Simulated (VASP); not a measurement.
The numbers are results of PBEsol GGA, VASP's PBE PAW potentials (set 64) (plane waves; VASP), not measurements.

A VASP calculation is set up with these files.

POSCAR:
```
FeO
1
    4.4369510000     2.2184760000     2.2184760000
    2.2184760000     4.4369510000     2.2184760000
    2.2184760000     2.2184760000     4.4369510000
Fe O
2 2
Direct
  0.0000000000   0.0000000000   0.0000000000
  0.5000000000   0.5000000000   0.5000000000
  0.2500000000   0.2500000000   0.2500000000
  0.7500000000   0.7500000000   0.7500000000
```

File KPOINTS:
```
kpoints
0
Gamma
 7 7 7
```

**INCAR**
```
LREAL = F
ENCUT = 400   # plane-wave cut-off (eV)
SYSTEM = FeO
LORBIT = 11   # lm-projected
LASPH = T
NELM = 100   # most electronic steps
MAGMOM = 4.0 -4.0 2*0.0
LCHARG = F
ISMEAR = -1   # Fermi-Dirac
GGA = PS   # PBEsol
ALGO = Normal   # blocked Davidson
EDIFF = 1E-6   # SCF stop (eV)
ISIF = 2   # forces and stress, cell fixed
LWAVE = F
PREC = Accurate
SIGMA = 0.01
LMAXMIX = 4   # l cut-off of mixed one-centre charges
ISPIN = 2   # spin-polarised
```

POTCAR, in this order: Fe O (PBE.64 set). Program: vasp_std.

At this cut-off the stress carries a Pulay error, which pulls relaxed volumes low.

Task: Predict the energy per atom (σ→0), cell moment, pressure, band gap (on the k-mesh).

Result: 
| Property | Value |
|---|---|
| energy per atom (σ→0) | -7820 meV/atom |
| cell moment | 0.00 μB |
| band gap (on the k-mesh) | none (metal, semimetal or under 0.01 eV) |
| pressure | -263.7 kbar |

### OSZICAR
```
...
DAV:  10    -0.312810366286E+02   -0.10953E-02   -0.11704E-01  4554   0.801E+00    0.453E-01
DAV:  11    -0.312818842841E+02   -0.84766E-03   -0.28994E-02  4924   0.176E+00    0.133E-01
DAV:  12    -0.312821348075E+02   -0.25052E-03   -0.12741E-03  4768   0.369E-01    0.101E-01
DAV:  13    -0.312820986340E+02    0.36174E-04   -0.11385E-04  4964   0.189E-01    0.575E-02
DAV:  14    -0.312820826460E+02    0.15988E-04   -0.13379E-04  5430   0.174E-01    0.361E-02
DAV:  15    -0.312820803677E+02    0.22783E-05   -0.94516E-05  5116   0.200E-01    0.202E-02
DAV:  16    -0.312820796460E+02    0.72172E-06   -0.88421E-06  4224   0.425E-02
   1 F= -.31282080E+02 E0= -.31281080E+02  d E =-.199980E-02  mag=    -0.0000
```

The structure is a typed FeO crystal. The cell was not relaxed at this level. The k-mesh is coarse (spacing up to 0.34 per Å, 2π included), so the numbers may not be converged in it. The run is one of a series of settings (GGA = PS against the base run), some of them coarse on purpose.
